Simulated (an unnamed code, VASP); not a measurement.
# RhSe2 in two plane-wave programs, part 2 of 2

One calculation is typed for both programs; each brings its own data sets. How far apart do they land? The structure shown is the end of the unnamed-code relaxation below.

VASP 6.6.1 and the unnamed code.

So far: The starting structure; the unnamed code: relaxation, LDA; VASP: single point, LDA.

### Step 3. VASP: single point, LDA (continued)

Level of this step: VASP Kohn-Sham DFT of a periodic cell, LDA, VASP PAW LDA potentials, recommended, no spin polarisation; plane waves and PAW (Rh_pv, Se) (VASP).

Numbers of over 12 decimals in the logs are rounded to 6 here.

OUTCAR, selected parts (step 3):

```text
 ion  position               nearest neighbor table
   1  0.000  0.000  0.318-   2 2.45   3 2.45   2 2.45   3 2.45   3 2.45   2 2.45
   2  0.333  0.667  0.364-   1 2.45   1 2.45   1 2.45
   3  0.667  0.333  0.273-   1 2.45   1 2.45   1 2.45

----------------------------------------------------------------------------------------

  volume of cell :     319.6589

  direct lattice vectors                    reciprocal lattice vectors
     3.510767582  0.000000000  0.000000000     0.284837995  0.164451293  0.000000000
    -1.755383791  3.040413913  0.000000000     0.000000000  0.328902587  0.000000000
     0.000000000  0.000000000 29.946905563     0.000000000  0.000000000  0.033392432

 Following reciprocal coordinates:
            Coordinates               Weight
  0.000000  0.000000  0.000000      1.000000
  0.166667 -0.000000  0.000000      6.000000
  0.333333 -0.000000  0.000000      6.000000
  0.500000 -0.000000  0.000000      3.000000
  0.166667  0.166667  0.000000      6.000000
  0.333333  0.166667  0.000000     12.000000
  0.333333  0.333333  0.000000      2.000000
   k-points           NKPTS =      7   k-points in BZ     NKDIM =      7   number of bands    NBANDS=     20
   number of dos      NEDOS =    301   number of ions     NIONS =      3
   total plane-waves  NPLWV = 175616
   dimension x,y,z NGX =    28 NGY =   28 NGZ =  224
   dimension x,y,z NGXF=    56 NGYF=   56 NGZF=  448
   ions per type =               1   2
   NGX,Y,Z   is equivalent  to a cutoff of  13.26, 13.26, 12.44 a.u.
   NGXF,Y,Z  is equivalent  to a cutoff of  26.52, 26.52, 24.87 a.u.
 SYSTEM =  RhSe2
   PREC   = accura    normal or accurate (medium, high low for compatibility)
   ISTART =      0    job   : 0-new  1-cont  2-samecut
   ICHARG =      2    charge: 1-file 2-atom 10-const
   ISPIN  =      1    spin polarized calculation?
[...]
PSTRESS=    0.0 pullay stress
   NELECT =      27.0000    total number of electrons
   NUPDOWN=      -1.0000    fix difference up-down
   EMIN   =  10.00;   EMAX   =-10.00  energy-range for DOS
   EFERMI =   0.00;   METHOD = LEGACY
   ISMEAR =    -1;   SIGMA  =   0.02  broadening in eV -4-tet -1-fermi 0-gaus
   EFERMI_NEDOS =   21; number of points for ismear=-14 and -15
   IALGO  =     38    algorithm
   IMIX   =      4    mixing-type and parameters
     AMIX     =   0.40;   BMIX     =  1.00
     AMIX_MAG =   1.60;   BMIX_MAG =  1.00
  volume/ion in A,a.u.               =     106.55       719.05
  Fermi-wavevector in a.u.,A,eV,Ry     =   0.718291  1.357373  7.019819  0.515942
  Thomas-Fermi vector in A             =   1.807191
   LORBIT       =      0    0 simple, 1 ext, 2 COOP (PROOUT), +10 PAW based schemes
   GGA     = CA    functional components
   LHFCALC =     F    Hartree Fock is set to
   AEXX    =    0.0000 exact exchange contribution
   IVDW    =     0    specifies the selected vdW correction
   LEPSILON=     F    determine dielectric tensor
   LRPA    =     F    only Hartree local field effects (RPA)
 non-spin polarized calculation
  energy-cutoff  :      520.00
  volume of cell :      319.66
 maximum number of plane-waves:      8715
 NGX is ok and might be reduce to    28
   NGX = 13   NGY = 13   NGZ =111

 dipolmoment           0.000000      0.000000     -0.000001 electrons x Angstroem

 number of electron      27.0000001 magnetization

 dipolmoment           0.000000      0.000000      0.000007 electrons x Angstroem

 Free energy of the ion-electron system (eV)
  ---------------------------------------------------
  PAW double counting   =      2813.21363000    -2796.42365024
  entropy T*S    EENTRO =        -0.00593547
  ext. energy  EPLUGINS =         0.00000000
  ---------------------------------------------------
  free energy    TOTEN  =       -17.69060700 eV

  energy without entropy =      -17.68467152  energy(sigma->0) =      -17.68763926

 E-fermi :  -3.4991

 val. band max:       -3.7312471572   @ k =   0.1667   0.1667   0.0000
 cond. band min:      -3.4720978940   @ k =   0.1667   0.1667   0.0000
 fundamental gap:      0.2591492632
 Fermi energy:        -3.4991164840

 k-point     1 :       0.0000    0.0000    0.0000
  band No.  band energies     occupation
      1     -49.6513      2.00000
      2     -49.6012      2.00000
      3     -49.6012      2.00000
      4     -17.9259      2.00000
      5     -16.4335      2.00000
      6      -8.8276      2.00000
      7      -8.0899      2.00000
      8      -8.0899      2.00000
      9      -5.7071      2.00000
     10      -5.7071      2.00000
     11      -4.6936      2.00000
     12      -4.3214      2.00000
     13      -3.2924      0.00006
     14      -3.2924      0.00006
     15      -0.3207      0.00000
     16      -0.3207      0.00000
     17       1.2478      0.00000
     18       1.6687      0.00000
     19       2.1174      0.00000
     20       2.3449      0.00000

 k-point     2 :       0.1667   -0.0000    0.0000
  band No.  band energies     occupation
      1     -49.6496      2.00000
      2     -49.6108      2.00000
      3     -49.6035      2.00000
      4     -17.6093      2.00000
      5     -16.3731      2.00000
      6      -8.4897      2.00000
      7      -8.3558      2.00000
      8      -7.9437      2.00000
      9      -6.4678      2.00000
     10      -5.9649      2.00000
     11      -4.9035      2.00000
     12      -4.1922      2.00000
     13      -3.4607      0.25522
     14      -3.2307      0.00000
     15      -1.7510      0.00000
     16      -0.6840      0.00000
     17       1.8674      0.00000
     18       2.1065      0.00000
     19       2.5832      0.00000
     20       2.8718      0.00000

 k-point     3 :       0.3333   -0.0000    0.0000
  band No.  band energies     occupation
      1     -49.6463      2.00000
      2     -49.6298      2.00000
      3     -49.6081      2.00000
      4     -16.8561      2.00000
      5     -16.2523      2.00000
      6      -8.8213      2.00000
      7      -8.1379      2.00000
      8      -7.8109      2.00000
      9      -7.4888      2.00000
     10      -5.8972      2.00000
     11      -5.2795      2.00000
     12      -4.9730      2.00000
     13      -3.8755      2.00000
     14      -3.8133      2.00000
     15      -1.4985      0.00000
     16      -0.7741      0.00000
     17       2.1408      0.00000
     18       3.2521      0.00000
     19       3.5187      0.00000
     20       3.7291      0.00000

------------------------ aborting loop because EDIFF is reached ----------------------------------------

 vacuum level on the upper side and lower side of the slab       (xc-potential included)        -0.007        -0.007

  FORCE on cell =-STRESS in cart. coord.  units (eV):
  Direction    XX          YY          ZZ          XY          YZ          ZX
  --------------------------------------------------------------------------------------
  augment    96.37697    96.37698    95.29994     0.00001    -0.00000     0.00000
  -------------------------------------------------------------------------------------
  Total        0.1514388      0.1514388      0.1215708      0.0000000      0.0000000      0.0000000
  in kB        0.7590337      0.7590337      0.6093310      0.0000000      0.0000000      0.0000000
  external PRESSURE =       0.7091328 kB  Pullay stress =       0.0000000 kB

 VOLUME and BASIS-vectors are now :
 -----------------------------------------------------------------------------
  energy-cutoff  :      520.00
  volume of cell :      319.66
      direct lattice vectors                 reciprocal lattice vectors
     3.510767582  0.000000000  0.000000000     0.284837995  0.164451293  0.000000000
    -1.755383791  3.040413913  0.000000000     0.000000000  0.328902587  0.000000000
     0.000000000  0.000000000 29.946905563     0.000000000  0.000000000  0.033392432

 POSITION                                       TOTAL-FORCE (eV/Angst)
 -----------------------------------------------------------------------------------
      0.00000      0.00000      9.53673        -0.000000      0.000000      0.000000
     -0.00000      2.02694     10.90438        -0.000000      0.000000      0.048323
      1.75538      1.01347      8.16907         0.000000     -0.000000     -0.048323
 -----------------------------------------------------------------------------------
    total drift:                                0.000000     -0.000000      0.000199

  FREE ENERGIE OF THE ION-ELECTRON SYSTEM (eV)
  ---------------------------------------------------
  free  energy   TOTEN  =       -17.6906069964 eV

  energy  without entropy=      -17.6846715247  energy(sigma->0) =      -17.68763926

 vacuum level on the upper side and lower side of the slab         2.097         2.097

[... 4 further parts left out ...]
```

This run has no spin polarisation, so a moment on Rh, if there is one, isn't seen. Its electron count is odd, so without a moment it is a metal by construction.

### Step 4. Side by side

Known differences besides the potentials themselves: the two LDA forms differ slightly; the unnamed code cuts the interaction across the vacuum, VASP repeats the sheet with a dipole correction (LDIPOL); the data sets hold 49 valence electrons in the unnamed code (on its default PAW (the set named soft_2) files) and 27 in VASP; the cutoff is 420 eV in the unnamed code and 520 eV in VASP; VASP's log shows a relativistic correction to its local exchange, the unnamed code's none. Total energies have different zeros and are not compared.

Forces (eV/Å; atoms numbered as in POSCAR):

```
atom       unnamed x, y, z          VASP x, y, z
 Rh1   0.000, 0.000, 0.000   0.000, 0.000, 0.000
 Se2  0.000, 0.000, -0.001   0.000, 0.000, 0.048
 Se3   0.000, 0.000, 0.001  0.000, 0.000, -0.048
```

The forces differ by 23 meV/Å r.m.s., where the r.m.s. force is 0.001 eV/Å in the unnamed code and 0.023 eV/Å in VASP: the atoms lie near their places of rest in the unnamed code, so a percentage would say little (all taken over all components). Where the cell holds vacuum, a pressure given here is an average over it and none of the material.

### Step 5. Outcome

```json
{
  "r.m.s. force difference (single point, LDA)": "23 meV/Å"
}
```

The r.m.s. force difference is 23 meV/Å (single point, LDA), beyond the 12 meV/Å picked in this series as the mark of a large difference. The data sets hold unlike numbers of valence electrons (49 in the unnamed code and 27 in VASP), so part of the differences may come from the potentials. What causes the difference of the single point, LDA pair stays open here. Such differences can come from data sets, numerical settings and the points named under the comparisons, not from the functional's error against experiment.

Wall times of the underlying runs (LDA, RhSe2, 3 atoms, k-mesh 6×6×1), on shared hosts:

| program | run | cutoff | hardware | wall time |
| --- | --- | --- | --- | --- |
| VASP | SCF | 520 eV | 1 MPI rank of an x86-64 processor (model not recorded) | not given |
| unnamed code | cell relaxation | 420 eV | 4 threads of Arm Neoverse V1 | 8.2 s |

[Lines on the potential files, build, host, timing and source positions are cut from VASP's logs without a mark.]

[Logs are printed without paths, hosts, clocks, repeated set-up lines and the standing remarks that a program may print on its own settings, such as how far it seeks lower states.]

[Hosts, paths, dates, database ids (printed as entryN), source tags and the programs' standing remarks are cut or masked in the printed files.]

[VASP runs that did not converge can be left out without a line of their own.]
